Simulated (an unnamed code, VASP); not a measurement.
# Ti2CF2 (Ti2CF2 MXene bilayer, AA) in two plane-wave programs

Wanted: the spread between two codes on one cell, functional and k mesh. Of the first pair: The structure shown is the start of the unnamed-code relaxation below; VASP solves that cell, so the two are compared at the walk's first step.

Main program and level: unnamed code; plane waves, with VASP 6.6.1 beside it; PBE with D3(BJ).

### Step 1. The structure

The cell holds 10 atoms: 4 F, 4 Ti and 2 C. Cell: a = 3.100 Å, b = 3.100 Å, c = 53.551 Å, α = 90.0°, β = 90.0°, γ = 120.0°. Vacuum lies along c.

### Step 2. The unnamed code: relaxation, PBE with D3(BJ)

The unnamed code runs on its default PAW (the set named soft_2) files.

The two programs are compared at the cell with which this relaxation starts, whose forces are those of its first step.

input.yaml reads:

```yaml
crystal:
  lattice:
    - [3.10024, 0.0, 0.0]
    - [-1.55012, 2.6848865978, 0.0]
    - [0.0, 0.0, 53.5510018135]
  atoms:
    - { symbol: F, position: [0.3333333333, 0.6666666667, 0.3949505945] }
    - { symbol: Ti, position: [0.6666666667, 0.3333333333, 0.4120273683], spin: 1.0 }
    - { symbol: C, position: [0.0, 0.0, 0.434870491] }
    - { symbol: Ti, position: [0.3333333333, 0.6666666667, 0.4577136137], spin: 1.0 }
    - { symbol: F, position: [0.6666666667, 0.3333333333, 0.4747903876] }
    - { symbol: F, position: [0.3333333333, 0.6666666667, 0.5252096124] }
    - { symbol: Ti, position: [0.6666666667, 0.3333333333, 0.5422863863], spin: 1.0 }
    - { symbol: C, position: [0.0, 0.0, 0.565129509] }
    - { symbol: Ti, position: [0.3333333333, 0.6666666667, 0.5879726317], spin: 1.0 }
    - { symbol: F, position: [0.6666666667, 0.3333333333, 0.6050494055] }
  periodic: [true, true, false]
magnetization:
  spin_polarized: true
kpoints:
  mp_grid: { grid: [12, 12, 1] }
hamiltonian:
  xc: pbe
  dispersion: d3bj
scf:
  occupations: { method: fermi_dirac, width: 0.05 }
  convergence: { dr2_threshold: 1.0e-09 }
relax:
  f_tol: 0.004
  max_steps: 90
  cell: {}
output:
  write_potential: true
  write_density: true
  volumetric_format: npy
```

Run with:

```bash
dft run input.yaml --threads 4 --pin off --max-ram 12288MiB --backend cpu --events-out ev --progress --plain --runs-dir out
```

Numbers of over 12 decimals in the logs are rounded to 6 here.

The log of the run:

```text
Warning: relax.cell: scf.convergence.dr2_threshold = 1e-9 eV is looser than the 2.21432408309e-10 eV advised for a relaxation that steers and ends on the stress (1e-10 eV for each atom of the cell: 10, times the square of relax.cell.stress_2d_tol = 0.05 N/m over 21.3 Å (the atoms' height at the walk's start and 5 Å past either face), 2.353e-2 GPa, over a crystal's default 0.05). What an SCF threshold leaves in a stress goes as its square root, and in the free energy as the threshold itself, and one threshold admits the most on a small cell: [figures from the program's tests cut] Set scf.convergence.dr2_threshold to 2.21432408309e-10 eV or tighter. [rest of the remark cut]
Engine: dft, x86_64-unknown-linux-gnu
Pseudopotentials: kind: paw
Pseudopotential: F, paw, valence charge 7, recommended cutoff 420 eV (normal), F.paw
Pseudopotential: Ti, paw, valence charge 12, recommended cutoff 420 eV (normal), Ti.paw
Pseudopotential: C, paw, valence charge 4, recommended cutoff 420 eV (normal), C.paw
Functional definition: PBE
  parameter kappa = 0.804
  parameter beta = 0.066725
  exchange = pbe_x(kappa = kappa, mu = beta*pi^2/3)
  correlation = pbe_c(beta = beta)
Crystal: 10 atoms, lattice volume = 445.747 Å³
Basis set: ecut = 420 eV, 8687 PW (Γ), exchange–correlation on 48×48×720 points (8 copies of the dense FFT grid, shifted against one another)
Bands: 54, of which v1, the nominal top of the filled ones, is band 42 counted from 1 (41 counted from 0)
Symmetry: 12 space group operations
Space group: P-3m1 (ITA 164), of the structure as read, at distance tolerance 7.6e-5 Å
Magnetic group: BNS 164.85 (UNI 1315), of the structure as read, at distance tolerance 7.6e-5 Å
k-points: 19 of 144
Non-local potential: F, projectors of the file, l = 0: 2, l = 1: 2, l = 2: 1
Non-local potential: Ti, projectors of the file, l = 0: 3, l = 1: 2, l = 2: 3, l = 3: 1
Non-local potential: C, projectors of the file, l = 0: 2, l = 1: 2, l = 2: 1
PAW form: soft (Blöchl's): semilocal exchange-correlation on the pseudo side does not see the compensation charge
PAW one-centre angular grid: F, 110 points (default); XC on 64 Gauss nodes
PAW one-centre angular grid: Ti, 590 points (default); XC on 64 Gauss nodes
PAW one-centre angular grid: C, 110 points (default); XC on 64 Gauss nodes
Initial density: superposition of atomic densities (neutral atoms: chi_scale 0, normalization atom)
Starting moments: Σ|m| = 4 μB on 4 of 10 sites
Initial wavefunctions: pseudopotential atomic-orbital guess
Functional: x = pbe(κ = 0.804, μ = 0.219515), c = pbe(β = 0.066725)
SCF iter   1: F=—  HF=-13757.096285 eV  |F-HF|=—  |Δ(HF+E_count)|=         —  Δρ=4.52e-2 (↑4.52e-2 ↓3.58e-2)  dr2=4.83e1  dr2_m=6.67e-1  M=1.802 μB ∫|m|=1.958 μB  β_m=0.30  ethr=3.10e-3  ⟨swp⟩=11.3  Hψ=11871  notcnv=0
Mixer restart at iter 1: flushing history
preconditioner: auto → Resta (q_TF=auto, 2.066 Å⁻¹)  ε∞=2.5  [insulator: Δε(μ)=0.163 eV  Ē_g=9.630 eV  σ=0.050 eV  W_gap=0.61  n_scr=34 (ndim 8)  ℏωp=11.7 eV  f_vac=0.730  D(μ)=2.60/eV (n_scr^D=16)  ε∞_Penn≈2.5  vacuum switching on, ρ_ref=6.7e-3 e/Å³]
spin=Collinear: Resta preconditioning applied to the charge; magnetization (m = ρ↑ − ρ↓) channel mixes plain (no charge-response kernel on spin).
SCF iter   2: F=—  HF=-13741.598725 eV  |F-HF|=—  |Δ(HF+E_count)|=    1.55e1  Δρ=1.68e-2 (↑1.68e-2 ↓1.49e-2)  dr2=5.42e0  dr2_m=3.63e-1  M=1.496 μB ∫|m|=1.741 μB  β_m=0.36  ethr=3.10e-3  ⟨swp⟩=5.6  Hψ=6509  notcnv=0  defer=121
preconditioner: auto → LDOS  [metal: Δε(μ)=0.005 eV  Ē_g=10.165 eV  σ=0.050 eV  W_gap=0.03  n_scr=34 (ndim 8)  ℏωp=11.7 eV  f_vac=0.732  D(μ)=3.98/eV (n_scr^D=20)]
spin=Collinear: LDOS preconditioning applied to the charge; magnetization (m = ρ↑ − ρ↓) channel mixes plain (no charge-response kernel on spin).
SCF iter   3: F=—  HF=-13743.320963 eV  |F-HF|=—  |Δ(HF+E_count)|=    1.72e0  Δρ=1.12e-2 (↑1.12e-2 ↓7.35e-3)  dr2=8.83e-1  dr2_m=2.03e-1  M=1.126 μB ∫|m|=1.370 μB  β_m=0.40  ethr=3.10e-3  ⟨swp⟩=4.2  Hψ=4377  notcnv=0  defer=108
SCF iter   4: F=—  HF=-13744.497836 eV  |F-HF|=—  |Δ(HF+E_count)|=    1.18e0  Δρ=6.99e-3 (↑6.99e-3 ↓3.71e-3)  dr2=1.74e-1  dr2_m=7.74e-2  M=0.793 μB ∫|m|=1.005 μB  β_m=0.66  ethr=1.05e-3  ⟨swp⟩=5.4  Hψ=4882  notcnv=0  defer=111
[...]
basis re-selected at this cell: Δ(F+E_penalty+E_count) = +3.884e-4 eV, ΔP = -0.008 N/m vs the last step (what re-selecting the basis moved, of the pressure what is left beyond the Pulay correction that the steps carried, after the strain that the cell walked since its last selection, with what the two solves' SCF thresholds leave and, on support functions, any second-order correction that the steps lacked; it is no m [...]
WARN: The output density's exchange-correlation potential varies sharply where the density is thin. Do not read a vacuum level from v_tot or v_xc, or from such a field of the output density. On a cell that repeats whose density bears no net charge and no dipole along the vacuum's axis use v_es (v_loc + v_h of the components); under efield.dipole_correction with no amplitude use v_es + v_field, which holds any externa [...]
SCF converged after 4 iterations
Magnetization: 0.0000 μB (42.0000 up, 42.0000 down)
Absolute magnetization: 0.0000 μB (∫|ρ↑−ρ↓|, with the PAW one-centre terms)
Spin contamination: 0.0000 ħ² per cell (⟨S²⟩ above its minimum at these occupations)
Per-site moments (μB) at R_I (Å): [(2.0284596394135445e-8, 0.888420), (6.320513325922949e-7, 0.861126), (-2.4813697601306113e-7, 0.861126), (6.50871306582538e-7, 0.861174), (1.9242042390404104e-8, 0.885588), (1.9242042340849864e-8, 0.885588), (6.508713066205945e-7, 0.861174), (-2.4813697599454705e-7, 0.861126), (6.320513325939035e-7, 0.861126), (2.0284596422533852e-8, 0.888420)]
Free energy (F): -13747.353329 eV
Harris-Foulkes:  -13747.353329 eV  (|F-HF|=1.78e-10)
Internal energy: -13747.318328 eV  (E = F + TS)
E sigma→0 (E₀):  -13747.335829 eV
Entropy (-TS):   -0.035001 eV (-3.500 meV/atom)
Fermi energy:    -4.774295 eV
--- Per-component energies (eV) ---
  E_band       = -2133.676316
  E_kinetic    = 2104.969631
  E_local      = -718950.866034  (includes V_loc(G=0)·N_el)
  E_nonlocal   = 374.384395
  E_hartree    = 358160.105979
  E_xc         = -812.044759
  E_vxc        = -1025.341181  (∫ρ·V_xc dr)
  E_paw        = -5188.363563  (= ΣΔE_a)
  E_vpaw       = -957.044104  (= ΣTr[D̂ρ^β])
  E_aug_tail   = 0.008690  (compensation charges beyond the density's cutoff)
  E_ewald      = 350566.941593
  E_disp       = -2.454261  (pairwise vdW)
  E_smearing   = -0.035001  (= −TS)
  E_closure    = 0.000000  (closes the sum)
  Σ components = -13747.353329   (vs F -13747.353329, Δ=0.00e0)
--- Forces (eV/Å), atoms counted from 1 ---
  atom   1  F     -0.00000000    -0.00000000     0.00138820
  atom   2  Ti     0.00000000     0.00000000    -0.00186613
  atom   3  C      0.00000000    -0.00000000     0.00021439
  atom   4  Ti     0.00000000    -0.00000000     0.00159629
  atom   5  F      0.00000000     0.00000000    -0.00196422
  atom   6  F      0.00000000    -0.00000000     0.00196422
  atom   7  Ti     0.00000000     0.00000000    -0.00159629
  atom   8  C      0.00000000     0.00000000    -0.00021439
  atom   9  Ti     0.00000000    -0.00000000     0.00186613
  atom  10  F     -0.00000000     0.00000000    -0.00138820
  max |Σ_I F_I| component: 3.67e-17 eV/Å
--- 2D stress c σ (N/m, compression-positive) ---
       -0.017270       0.000000      -0.000000
        0.000000      -0.017270      -0.000000
       -0.000000      -0.000000      -0.000000
  P = ½ c Tr σ = -0.0173 N/m
--- Band table (eV; the first three rows and the last of 38) ---
  k-point 0 ↑: bands = [... 38 lower, -7.4466, -7.4466, -4.8297, -4.8297, -4.8253, -4.8253, -4.5982, -4.5719, ... 8 higher]
  k-point 1 ↑: bands = [... 38 lower, -7.5099, -7.5001, -4.9614, -4.9602, -4.7057, -4.7002, -4.5097, -4.4934, ... 8 higher]
  k-point 2 ↑: bands = [... 38 lower, -7.6216, -7.6130, -5.3470, -5.3383, -4.3731, -4.3669, -4.2414, -4.2298, ... 8 higher]
  k-point 18 ↓: bands = [... 38 lower, -8.2870, -8.2853, -4.3737, -4.3659, -3.7897, -3.7897, -3.7417, -3.7417, ... 8 higher]
  the weakly bound empty levels are not read free of the cell's end (no_gap_told)
--- Relaxed structure (7 steps of the walk, 7 accepted, 2 SCFs on fresh bases) ---
  F+E_penalty+E_count = -13747.35332891 eV   max|allowed force component| = 1.964e-3 eV/Å   (the final SCF, on the basis selected at the relaxed cell)
  cell:  # Å, volume = 426.1536 Å³
    - [3.031335, 0, 0]
    - [-1.515668, 2.625213, 0]
    - [0, 0, 53.5510018135]
  atoms:
    - { symbol: F, position: [0.333333, 0.666667, 0.389494] }
    - { symbol: Ti, position: [0.666667, 0.333333, 0.412934] }
    - { symbol: C, position: [-8.776407109232566e-19, 0, 0.434184] }
    - { symbol: Ti, position: [0.333333, 0.666667, 0.455438] }
    - { symbol: F, position: [0.666667, 0.333333, 0.478658] }
    - { symbol: F, position: [0.333333, 0.666667, 0.521342] }
    - { symbol: Ti, position: [0.666667, 0.333333, 0.544562] }
    - { symbol: C, position: [8.776407109232574e-19, 0, 0.565816] }
    - { symbol: Ti, position: [0.333333, 0.666667, 0.587066] }
    - { symbol: F, position: [0.666667, 0.333333, 0.610506] }
```

Run time: 95 s. Hardware: 4 threads of AMD EPYC 9R14 (Zen 4), shared host; peak memory 1.5 GiB.

[end of part 1 of 2]

[Lines on the potential files, build, host, timing and source positions are cut from VASP's logs without a mark.]

[Logs are printed without paths, hosts, clocks, repeated set-up lines and the standing remarks that a program may print on its own settings, such as how far it seeks lower states.]

[Hosts, paths, dates, database ids (printed as entryN), source tags and the programs' standing remarks are cut or masked in the printed files.]

[VASP runs that did not converge can be left out without a line of their own.]
